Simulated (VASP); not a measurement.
VASP runs on V (bcc) share one base input (PBE GGA, plane waves, VASP's PBE PAW potentials (set 64)) and change the settings named in each case.

### POSCAR
```
V
1
   -1.5524600000     1.5365920000     1.5171490000
    1.5524600000    -1.5365920000     1.5171490000
    1.5524600000     1.5365920000    -1.5171490000
V
1
Direct
  0.0000000000   0.0000000000   0.0000000000
```

File KPOINTS:
```
Automatic mesh
0
Gamma
15 15 15
0 0 0
```

INCAR:
```
SYSTEM = V
PREC = Accurate
ENCUT = 400
EDIFF = 1E-6
NELM = 100
ALGO = Normal
LREAL = .FALSE.
LASPH = .TRUE.
ISMEAR = 1
SIGMA = 0.1
GGA = PE
LMAXMIX = 4
LWAVE = .FALSE.
LCHARG = .FALSE.
ISIF = 2
```

POTCAR, in this order: V_sv (PBE.64 set). Program: vasp_std.

```csv
change,E(σ→0) (eV/atom),pressure (GPa),−TS (eV),irreducible k-points
base run,-8.9531,-12.99,0.0006,512
"KGAMMA = .FALSE., KSPACING = 0.2, KPOINTS file removed",-8.9531,-12.99,0.0006,512
"KGAMMA = .FALSE., KSPACING = 0.25, KPOINTS file removed",?,?,?,279
"KGAMMA = .TRUE., KSPACING = 0.4, KPOINTS file removed",-8.9577,-13.70,-0.0019,95
"KGAMMA = .TRUE., KSPACING = 0.16, KPOINTS file removed",-8.9513,-12.84,0.0000,3250
"KGAMMA = .TRUE., KSPACING = 0.8, KPOINTS file removed",-9.0481,-13.88,-0.0037,18
```

**Question.** Some entries are withheld; supply them.

**Answer.** 
- KGAMMA = .FALSE., KSPACING = 0.25, KPOINTS file removed, E(σ→0) (eV/atom): -8.9592
- KGAMMA = .FALSE., KSPACING = 0.25, KPOINTS file removed, pressure (GPa): -12.93
- KGAMMA = .FALSE., KSPACING = 0.25, KPOINTS file removed, −TS (eV): 0.0009

Left out are runs that ran out of time, are held back, or changed the cell or the kind of run, fixed moments of cells without a moment, rows past the twelfth, gaps on odd meshes, pressures of charged cells and columns that move by less than the noise.

The compound is V in the bcc structure. The cell was not relaxed at this level, it is distorted from the ideal structure. The run is not spin-polarised, so no magnetic state was tried.
